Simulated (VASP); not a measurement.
```
CELL_PARAMETERS angstrom
      0.00000     2.98500     2.98500
      2.98500     0.00000     2.98500
      2.98500     2.98500     0.00000
ATOMIC_POSITIONS crystal
  Eu 0.00000 0.00000 0.00000
  S  0.50000 0.50000 0.50000
```

The base run (VASP): PBE GGA, plane waves, VASP's PBE PAW potentials (set 64). Run with 400 eV cut-off, 7×7×7 Γ-centred mesh, Gaussian smearing of 0.050 eV, potentials Eu_2 S.

The 4f electrons are frozen in the core of the lanthanide potential, so 4f levels, which can set the real gap, and their magnetism are missing.

One setting is varied; ΔE counts from the most expensive setting. The base run took about 7 core-seconds. Times come from single runs on busy shared machines, so they are rough: good to a factor of about 2.

Pressures at a finite cut-off, here 400 eV, hold a Pulay part, which wasn't tested here.

| setting | cost over the base run | electronic steps | ΔE (meV/atom) | pressure (GPa) |
|---|---|---|---|---|
| KPOINTS 1×1×1 Γ-centred mesh | about 1/3 | 12 | 3976.0 | 24.74 |
| KPOINTS 2×2×2 Γ-centred mesh | about 1/3 | 12 | 245.4 | 0.07 |
| KPOINTS 3×3×3 Γ-centred mesh | about 1/2 | 13 | 26.2 | -2.09 |
| KPOINTS 4×4×4 Γ-centred mesh | within a factor of 2 | 12 | 4.7 | -2.37 |
| base run | reference | 12 | 0.1 | -2.46 |
| KPOINTS 11×11×11 Γ-centred mesh | … | 12 | 0.0 | -2.46 |
| KPOINTS 13×13×13 Γ-centred mesh | about 3 times | 12 | 0.0 | -2.46 |

Question: Fill in the missing entries.

Answer: 
- KPOINTS 11×11×11 Γ-centred mesh, cost over the base run: about 2 times

Left out are runs that failed, have no time on record or changed the cell.

The compound is EuS in the rock salt structure. The cell was not relaxed at this level.
